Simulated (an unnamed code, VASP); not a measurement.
## SnO in two plane-wave programs

One calculation is typed for both programs; each brings its own data sets and cutoff. How far apart do they land? The cell is generated by rule, not measured, and may not be a known phase. The cell is taken from a series of runs on this material, whose earlier steps may have relaxed or scaled it; both programs get it as it stands.

Method: plane waves, with VASP 6.6.1 beside it; single point at PBEsol, in the unnamed code.

The structure was built from a prototype and need not be the compound's stable phase.

## 1. The structure

The structure is orthorhombic, space group Cmmm (No. 65). Conventional cell: a = 6.161 Å, b = 6.161 Å, c = 3.081 Å, α = 90.00°, β = 90.00°, γ = 90.00°. Nearest to Sn lie 8 O at 2.64 to 2.69 Å. Nearest to O lie 8 Sn at 2.64 to 2.69 Å. Farther neighbours and most contacts between anions are not listed.

## 2. The unnamed code: single point, PBEsol

The unnamed code runs on its default PAW (the set named soft_2) files.

With cell and atoms fixed, the geometry can't cause a difference; cores, projectors, grids and the points listed under the comparison can.

The input, input.yaml:

```yaml
crystal:
  lattice:
    - [-3.0805550157, 0.0, 0.0]
    - [0.0, -3.0805550157, -3.0805550157]
    - [0.0, -3.0805550157, 3.0805550157]
  atoms:
    - { symbol: Sn, position: [0.0, 0.0004761341, -0.0004761341] }
    - { symbol: Sn, position: [0.0, 0.4995238659, 0.5004761341] }
    - { symbol: O, position: [0.5, 0.0064923366, 0.5064923366] }
    - { symbol: O, position: [0.5, 0.4935076634, -0.0064923366] }
kpoints:
  mp_grid: { grid: [12, 8, 8] }
hamiltonian:
  xc: pbesol
scf:
  occupations: { method: methfessel_paxton, width: 0.15 }
output:
  forces: true
  stress: true
  eigenvalues: true
```

Launch:

```console
$ dft run input.yaml --threads 4 --pin off --max-ram 7168MiB --backend cpu --events-out ev --progress --plain --runs-dir out
```

Numbers of over 12 decimals in the logs are rounded to 6 here.

The log of the run:

```text
Engine: dft, aarch64-unknown-linux-gnu
Pseudopotentials: kind: paw
Pseudopotential: Sn, paw, valence charge 14, recommended cutoff 420 eV (normal), Sn.paw
Pseudopotential: O, paw, valence charge 6, recommended cutoff 420 eV (normal), O.paw
Functional definition: PBEsol
  exchange = pbesol_x
  correlation = pbesol_c
Crystal: 4 atoms, lattice volume = 58.468 Å³
Basis set: ecut = 420 eV, 1139 PW (Γ), exchange–correlation on 48×60×60 points (8 copies of the dense FFT grid, shifted against one another)
Bands: 24, of which v1, the nominal top of the filled ones, is band 20 counted from 1 (19 counted from 0)
Symmetry: 8 space group operations
Space group: Cmmm (ITA 65), of the structure as read, at distance tolerance 3.9e-5 Å
k-points: 147 of 768
Non-local potential: Sn, projectors of the file, l = 0: 2, l = 1: 2, l = 2: 2, l = 3: 2
Non-local potential: O, projectors of the file, l = 0: 2, l = 1: 2, l = 2: 1
PAW form: soft (Blöchl's): semilocal exchange-correlation on the pseudo side does not see the compensation charge
PAW frozen core: Sn, regenerated for the run's functional, and the local potential with it (the file was generated under x = pbe(κ = 0.804, μ = 0.219515), c = pbe(β = 0.066725))
PAW frozen core: O, regenerated for the run's functional, and the local potential with it (the file was generated under x = pbe(κ = 0.804, μ = 0.219515), c = pbe(β = 0.066725))
PAW one-centre angular grid: Sn, 590 points (default); XC on 64 Gauss nodes
PAW one-centre angular grid: O, 110 points (default); XC on 64 Gauss nodes
Initial density: superposition of atomic densities (neutral atoms: chi_scale 0, normalization atom), corrected by the library's trained network
Initial wavefunctions: pseudopotential atomic-orbital guess
Functional: x = pbesol(κ = 0.804, μ = 0.123457), c = pbesol(β = 0.046)
SCF iter   1: F=—  HF=-13018.459555 eV  |F-HF|=—  |Δ(HF+E_count)|=         —  Δρ=1.16e-2  dr2=6.43e-2  ethr=1.77e-3  ⟨swp⟩=5.6  Hψ=15637  notcnv=0
preconditioner: auto → Kerker (q_TF=auto, 2.561 Å⁻¹)  [metal: Δε(μ)=0.017 eV  Ē_g=17.078 eV  σ=0.150 eV  W_gap=0.10  n_scr=18 (ndim 8)  ℏωp=30.7 eV  f_vac=0.000  D(μ)=0.32/eV (n_scr^D=0)]
SCF iter   2: F=—  HF=-13018.445238 eV  |F-HF|=—  |Δ(HF+E_count)|=   1.43e-2  S|Δr|=    0.00e0  Δρ=4.72e-3  dr2=1.16e-2  ethr=1.61e-4  ⟨swp⟩=1.1  Hψ=4716  notcnv=0
SCF iter   3: F=—  HF=-13018.442717 eV  |F-HF|=—  |Δ(HF+E_count)|=   2.52e-3  S|Δr|=    0.00e0  Δρ=6.09e-4  dr2=1.20e-4  ethr=2.91e-5  ⟨swp⟩=3.0  Hψ=6529  notcnv=0
SCF iter   4: F=—  HF=-13018.442724 eV  |F-HF|=—  |Δ(HF+E_count)|=   7.18e-6  S|Δr|=    0.00e0  Δρ=1.64e-4  dr2=1.18e-5  ethr=3.01e-7  ⟨swp⟩=2.0  Hψ=6402  notcnv=0
SCF iter   5: F=—  HF=-13018.442696 eV  |F-HF|=—  |Δ(HF+E_count)|=   2.86e-5  S|Δr|=    0.00e0  Δρ=4.69e-5  dr2=1.02e-6  ethr=2.96e-8  ⟨swp⟩=2.0  Hψ=6111  notcnv=0
SCF iter   6: F=-13018.442696 eV  HF=-13018.442696 eV  |F-HF|=5.43e-8  |Δ(HF+E_count)|=   1.70e-7  S|Δr|=    0.00e0  Δρ=1.53e-5  dr2=6.84e-8  ethr=2.50e-10  ⟨swp⟩=6.5  Hψ=17173  notcnv=0
SCF 1 converged in 6 iterations: F = -13018.442696 eV  dr2 = 6.84e-8
  greatest PAW one-centre occupation: 0.993 electrons in one spin orbital (limit 2), on the Sn atom at site 1 (counted from 0), in its partial waves of l = 2
SCF converged after 6 iterations
Stability not checked: this state was not tested for a lower state beside it, because cold or Methfessel-Paxton smearing, or corrected tetrahedra, fill the levels in a way that the test cannot read (fill_not_monotonic; see scf.lower_state_search)
Free energy (F): -13018.442696 eV
Harris-Foulkes:  -13018.442696 eV  (|F-HF|=5.43e-8)
Internal energy: -13018.442435 eV  (E = F + TS)
E sigma→0 (E₀):  -13018.442631 eV
Entropy (-TS):   -0.000261 eV (-0.065 meV/atom)
Fermi energy:    12.010615 eV
--- Per-component energies (eV) ---
  E_band       = -80.947454
  E_kinetic    = 717.275621
  E_local      = -1781.663207  (includes V_loc(G=0)·N_el)
  E_nonlocal   = 34.356820
  E_hartree    = 1048.913759
  E_xc         = -907.143957
  E_vxc        = -383.736108  (∫ρ·V_xc dr)
  E_paw        = -8424.737233  (= ΣΔE_a)
  E_vpaw       = -765.002642  (= ΣTr[D̂ρ^β])
  E_aug_tail   = 0.004638  (compensation charges beyond the density's cutoff)
  E_ewald      = -3706.089132
  E_core_change = 0.640255  (= ΣΔE_core)
  E_smearing   = -0.000261  (= −TS)
  E_closure    = 0.000000  (closes the sum)
  Σ components = -13018.442696   (vs F -13018.442696, Δ=0.00e0)
--- Forces (eV/Å), atoms counted from 1 ---
  atom   1  Sn     0.00000000     0.00000000    -0.10218837
  atom   2  Sn     0.00000000     0.00000000     0.10218837
  atom   3  O      0.00000000    -0.18474466     0.00000000
  atom   4  O      0.00000000     0.18474466     0.00000000
  max |Σ_I F_I| component: 2.78e-17 eV/Å
--- Stress (GPa, compression-positive) ---
        0.000472       0.000000       0.000000
        0.000000       0.163795       0.000000
        0.000000       0.000000      -0.111469
  P = ⅓ Tr σ = 0.0176 GPa (0.176 kbar)
--- Band table (eV; the first three rows and the last of 147) ---
  k-point 0: bands = [... 16 lower, 9.2733, 9.2885, 9.2947, 10.2062, 15.4830, 15.4906, 19.9633, 19.9866]
  k-point 1: bands = [... 16 lower, 9.1609, 9.3276, 9.5089, 10.1948, 15.1871, 15.5439, 18.7932, 19.1325]
  k-point 2: bands = [... 16 lower, 9.4760, 9.6782, 10.0807, 10.1506, 14.5396, 15.7151, 17.7783, 17.8212]
  k-point 146: bands = [... 16 lower, 7.1789, 7.2059, 10.2038, 10.2148, 15.4784, 15.4891, 15.4992, 15.5070]
```

It took 2.2 s on 4 threads of Arm Neoverse V2, shared host.

Reading the cycles: dr2 is the Hartree energy of the density residual (eV), the measure of convergence; HF is the Harris–Foulkes estimate of the energy, which meets the free energy F at convergence.

The run ends at a pressure of 0.02 GPa, with forces up to 0.18 eV/Å.

## 3. VASP: single point, PBEsol

The same cell, functional, mesh and smearing now go to VASP, with its own data sets and cutoff.

Lines of VASP's logs that name or quote its potential files are left out.

The input, INCAR:

```
SYSTEM = SnO
PREC = Accurate
ENCUT = 600
EDIFF = 1E-06
NELM = 120
ISMEAR = 1
SIGMA = 0.15
LREAL = .FALSE.
ALGO = Normal
GGA = PS
NBANDS = 26
LORBIT = 11
LWAVE = .FALSE.
LCHARG = .FALSE.
ISIF = 2
LASPH = .TRUE.
GGA_COMPAT = .FALSE.
KPAR = 2
```

The input, POSCAR:

```
SnO
1.0
   -3.0805550157      0.0000000000      0.0000000000
    0.0000000000     -3.0805550157     -3.0805550157
    0.0000000000     -3.0805550157      3.0805550157
Sn O
2 2
Direct
    0.0000000000      0.0004761341      0.9995238659
    0.0000000000      0.4995238659      0.5004761341
    0.5000000000      0.0064923366      0.5064923366
    0.5000000000      0.4935076634      0.9935076634
```

The input, KPOINTS:

```
Automatic mesh
0
Gamma
12 8 8
0 0 0
```

PAW data sets: Sn_d and O (PBE family, release 64).

Launch:

```console
$ mpirun -np 2 vasp_std
```

The log of the run:

```text
[banner, memory and clock lines left out]
running    2 mpi-ranks, on    1 nodes
 distrk:  each k-point on    1 cores,    2 groups
 distr:  one band on    1 cores,    1 groups

 POSCAR found type information on POSCAR SnO
 POSCAR found :  2 types and       4 ions
|                                                                             |
|               ----> ADVICE to this user running VASP <----                  |
|                                                                             |
|     You enforced a specific xc type in the INCAR file but a different       |
|     [... a line on the potential file left out ...]
|     I HOPE YOU KNOW WHAT YOU ARE DOING!                                     |
|                                                                             |

 LDA part: xc-table for (Slater+PW92), standard interpolation
 POSCAR, INCAR and KPOINTS ok, starting setup
 FFT: planning ... GRIDC
 FFT: planning ... GRID_SOFT
 FFT: planning ... GRID
 WAVECAR not read
 entering main loop
       N       E                     dE             d eps       ncg     rms          rms(c)
DAV:   1     0.430892327596E+03    0.43089E+03   -0.22043E+04  7870   0.269E+03
DAV:   2     0.394409135845E+02   -0.39145E+03   -0.38128E+03  7948   0.596E+02
DAV:   3    -0.215432971244E+02   -0.60984E+02   -0.59285E+02  9008   0.193E+02
DAV:   4    -0.244229117531E+02   -0.28796E+01   -0.28628E+01  8560   0.439E+01
DAV:   5    -0.244989055563E+02   -0.75994E-01   -0.75941E-01  9576   0.750E+00    0.102E+01
DAV:   6    -0.216657679068E+02    0.28331E+01   -0.18815E+01 11808   0.519E+01    0.617E+00
DAV:   7    -0.213347097558E+02    0.33106E+00   -0.28582E+00  8718   0.100E+01    0.204E+00
DAV:   8    -0.212880391970E+02    0.46671E-01   -0.32960E-01  7956   0.350E+00    0.465E-01
DAV:   9    -0.212800683180E+02    0.79709E-02   -0.25517E-02 12000   0.119E+00    0.108E-01
DAV:  10    -0.212802953789E+02   -0.22706E-03   -0.39448E-03  8702   0.624E-01    0.585E-02
DAV:  11    -0.212802862588E+02    0.91201E-05   -0.57810E-04 11434   0.162E-01    0.321E-02
DAV:  12    -0.212802704814E+02    0.15777E-04   -0.72171E-05  8600   0.570E-02    0.135E-02
DAV:  13    -0.212802696287E+02    0.85266E-06   -0.10791E-05  7746   0.204E-02    0.510E-03
DAV:  14    -0.212802692643E+02    0.36435E-06   -0.34348E-07  3980   0.613E-03
   1 F= -.21280269E+02 E0= -.21280189E+02  d E =-.241811E-03
```

OUTCAR, selected parts (step 3):

```text
ion  position               nearest neighbor table
   1  0.000  0.000  1.000-   3 2.64   4 2.64   3 2.64   4 2.64   3 2.69   3 2.69   4 2.69   4 2.69
                             2 3.07   2 3.08   2 3.08   2 3.09
   2  0.000  0.500  0.500-   3 2.64   4 2.64   3 2.64   4 2.64   3 2.69   3 2.69   4 2.69   4 2.69
                             1 3.07   1 3.08   1 3.08   1 3.09
   3  0.500  0.006  0.506-   1 2.64   2 2.64   1 2.64   2 2.64   1 2.69   2 2.69   1 2.69   2 2.69

  LATTYP: Found a simple tetragonal cell.
 ALAT       =     4.3565626828
 C/A-ratio  =     0.7071067812

 Subroutine GETGRP returns: Found  8 space group operations
 (whereof  4 operations were pure point group operations)

The static configuration has the point symmetry C_2v.
 The point group associated with its full space group is D_2h.

 Found    147 irreducible k-points:

   k-points           NKPTS =    147   k-points in BZ     NKDIM =    147   number of bands    NBANDS=     26

   dimension x,y,z NGX =    28 NGY =   36 NGZ =   36
   dimension x,y,z NGXF=    56 NGYF=   72 NGZF=   72

   ENCUT  =  600.0 eV  44.10 Ry    6.64 a.u.   6.15  8.70  8.70*2*pi/ulx,y,z

   NELECT =      40.0000    total number of electrons

 k-points in reciprocal lattice and weights: Automatic mesh
   0.00000000  0.00000000  0.00000000       0.001
   0.08333333  0.00000000  0.00000000       0.003
   0.16666667  0.00000000  0.00000000       0.003
   0.25000000  0.00000000  0.00000000       0.003
   0.33333333  0.00000000  0.00000000       0.003
   0.41666667  0.00000000  0.00000000       0.003
   0.50000000  0.00000000  0.00000000       0.001
   0.00000000  0.12500000  0.00000000       0.005
   0.08333333  0.12500000  0.00000000       0.010
[...]
0.41666667  0.50000000  0.50000000       0.003
   0.50000000  0.50000000  0.50000000       0.001

 average (electrostatic) potential at core
       1 -98.2212       2 -98.2212       3 -66.2679       4 -66.2679

 E-fermi :   8.6237

 k-point     1 :       0.0000    0.0000    0.0000
  band No.  band energies     occupation
    ...
     16       3.7706      2.00000
     17       5.8866      2.00000
     18       5.9017      2.00000
     19       5.9081      2.00000
     20       6.8186      2.00000
     21      12.0947      0.00000
     22      12.1023      0.00000
     23      16.5822      0.00000
     24      16.6056      0.00000
     25      16.8441      0.00000
    ...

 k-point     2 :       0.0833    0.0000    0.0000
  band No.  band energies     occupation
    ...
     16       3.8768      2.00000
     17       5.9157      2.00000
     18       5.9500      2.00000
     19       5.9568      2.00000
     20       6.6754      2.00000
     21      11.8955      0.00000
     22      11.8994      0.00000
     23      15.1377      0.00000
     24      16.6781      0.00000
     25      16.7957      0.00000
    ...

 k-point     3 :       0.1667    0.0000    0.0000
  band No.  band energies     occupation
    ...
     16       4.1983      2.00000
     17       6.0250      2.00000
     18       6.0855      2.00000
     19       6.0936      2.00000
     20       6.3084      2.00000
     21      11.3304     -0.00000
     22      11.3342     -0.00000
     23      13.5795      0.00000
     24      15.6663      0.00000
     25      16.6568      0.00000
    ...

  Total       -0.0056149      0.0517575     -0.0477536      0.0000000      0.0000000      0.0000000
  in kB       -0.1538637      1.4182977     -1.3085778      0.0000000      0.0000000      0.0000000
  external PRESSURE =      -0.0147146 kB  Pullay stress =       0.0000000 kB

  energy-cutoff  :      600.00
  volume of cell :       58.47
      direct lattice vectors                 reciprocal lattice vectors
    -3.080555016  0.000000000  0.000000000    -0.324616829  0.000000000  0.000000000
     0.000000000 -3.080555016 -3.080555016     0.000000000 -0.162308414 -0.162308414
     0.000000000 -3.080555016  3.080555016     0.000000000 -0.162308414  0.162308414

 POSITION                                       TOTAL-FORCE (eV/Angst)
 -----------------------------------------------------------------------------------
      0.00000     -3.08056      3.07762         0.000000      0.000000     -0.096803
      0.00000     -3.08056      0.00293         0.000000      0.000000      0.096803
     -1.54028     -1.58028      1.54028         0.000000     -0.179619      0.000000
     -1.54028     -4.58083      1.54028         0.000000      0.179619      0.000000
 -----------------------------------------------------------------------------------
    total drift:                               -0.000000     -0.000000      0.000000

  FREE ENERGIE OF THE ION-ELECTRON SYSTEM (eV)
  ---------------------------------------------------
  free  energy   TOTEN  =       -21.2802692643 eV

  energy  without entropy=      -21.2800274538  energy(sigma->0) =      -21.28018866

 total charge
# of ion       s       p       d       tot
------------------------------------------
    1        1.400   0.622  10.029  12.051
    2        1.400   0.622  10.029  12.051
    3        1.588   3.258   0.000   4.846
    4        1.588   3.258   0.000   4.846
--------------------------------------------------
tot          5.975   7.760  20.059  33.793

[... 3 further parts left out ...]
```

The PAW data sets were made with PBE, which is usual practice but a small mismatch for other functionals.

## 4. Differences

Known differences besides the PAW data sets themselves: the cutoff is 420 eV in the unnamed code and 600 eV in VASP; the unnamed code makes its cores anew for this functional, VASP keeps those of its PBE data sets. Total energies have different zeros and are not compared.

Both answers:

```csv
quantity,unnamed code,VASP,difference
pressure (GPa),0.02,0.00,+0.02
```

Forces (eV/Å; atoms numbered as in POSCAR):

```csv
atom,"unnamed code x, y, z","VASP x, y, z"
Sn1,"0.000, 0.000, -0.102","0.000, 0.000, -0.097"
Sn2,"0.000, 0.000, 0.102","0.000, 0.000, 0.097"
O3,"0.000, -0.185, 0.000","0.000, -0.180, 0.000"
O4,"0.000, 0.185, 0.000","0.000, 0.180, 0.000"
```

The forces differ by 3.0 meV/Å r.m.s., which is 3.6 % of the r.m.s. force of 0.08 eV/Å (both taken over all components).

## 5. VASP: single point, PBEsol

A single point gives forces, pressure and levels at one fixed geometry, so differences don't come from the geometry; what else differs is listed under the comparison.

INCAR is that of step 3.

The input, POSCAR:

```
SnO
1.0
   -3.0805550157      0.0000000000      0.0000000000
    0.0000000000     -3.0805550157     -3.0805550157
    0.0000000000     -3.0805550157      3.0805550157
Sn O
2 2
Direct
    0.0000000000      0.0009522683      0.9990477317
    0.0000000000      0.4990477317      0.5009522683
    0.5000000000      0.0129846732      0.5129846732
    0.5000000000      0.4870153268      0.9870153268
```

KPOINTS is that of step 3.

Launch:

```console
$ mpirun -np 2 vasp_std
```

The log of the run:

```text
[banner, memory and clock lines left out]
running    2 mpi-ranks, on    1 nodes
[...]
[... a notice as in an earlier step ...]

 LDA part: xc-table for (Slater+PW92), standard interpolation
 POSCAR, INCAR and KPOINTS ok, starting setup
[...]
entering main loop
       N       E                     dE             d eps       ncg     rms          rms(c)
DAV:   1     0.430697291248E+03    0.43070E+03   -0.22047E+04  7866   0.269E+03
DAV:   2     0.393058618941E+02   -0.39139E+03   -0.38121E+03  7956   0.596E+02
DAV:   3    -0.215966138920E+02   -0.60902E+02   -0.59088E+02  9004   0.193E+02
DAV:   4    -0.244399515307E+02   -0.28433E+01   -0.28279E+01  8576   0.439E+01
[...]
DAV:  12    -0.213012175344E+02    0.13883E-04   -0.78778E-05  8488   0.592E-02    0.130E-02
DAV:  13    -0.213012169444E+02    0.58998E-06   -0.11520E-05  7886   0.222E-02    0.451E-03
DAV:  14    -0.213012165866E+02    0.35781E-06   -0.35940E-07  3988   0.575E-03
   1 F= -.21301217E+02 E0= -.21301196E+02  d E =-.621624E-04
```

Hardware: 2 MPI ranks of AMD EPYC 7R43 (Zen 3), shared host.

OUTCAR, selected parts (step 5):

```text
  Total       -0.0896937      0.2460466     -0.1258750      0.0000000      0.0000000      0.0000000
  in kB       -2.4578525      6.7423465     -3.4493181      0.0000000      0.0000000      0.0000000
  external PRESSURE =       0.2783920 kB  Pullay stress =       0.0000000 kB

 POSITION                                       TOTAL-FORCE (eV/Angst)
 -----------------------------------------------------------------------------------
      0.00000     -3.08056      3.07469         0.000000      0.000000     -0.191984
      0.00000     -3.08056      0.00587         0.000000      0.000000      0.191984
     -1.54028     -1.62028      1.54028         0.000000     -0.313159      0.000000
     -1.54028     -4.54083      1.54028         0.000000      0.313159      0.000000
 -----------------------------------------------------------------------------------
    total drift:                               -0.000000     -0.000000      0.000000

  FREE ENERGIE OF THE ION-ELECTRON SYSTEM (eV)
  ---------------------------------------------------
  free  energy   TOTEN  =       -21.3012165866 eV

  energy  without entropy=      -21.3011544242  energy(sigma->0) =      -21.30119587

[... 2 parts as in an earlier step ...]

[... 1 further part left out ...]
[key lines of the parts left out:]
E-fermi :   8.5897
```

The run ends at a pressure of 0.03 GPa, with forces up to 0.31 eV/Å.

(Part 1 of 2 ends here.)

[Lines on the potential files, build, host, timing and source positions are cut from VASP's logs without a mark.]

[Logs are printed without paths, hosts, clocks, repeated set-up lines and the standing remarks that a program may print on its own settings, such as how far it seeks lower states.]

[Hosts, paths, dates, database ids (printed as entryN), source tags and the programs' standing remarks are cut or masked in the printed files.]
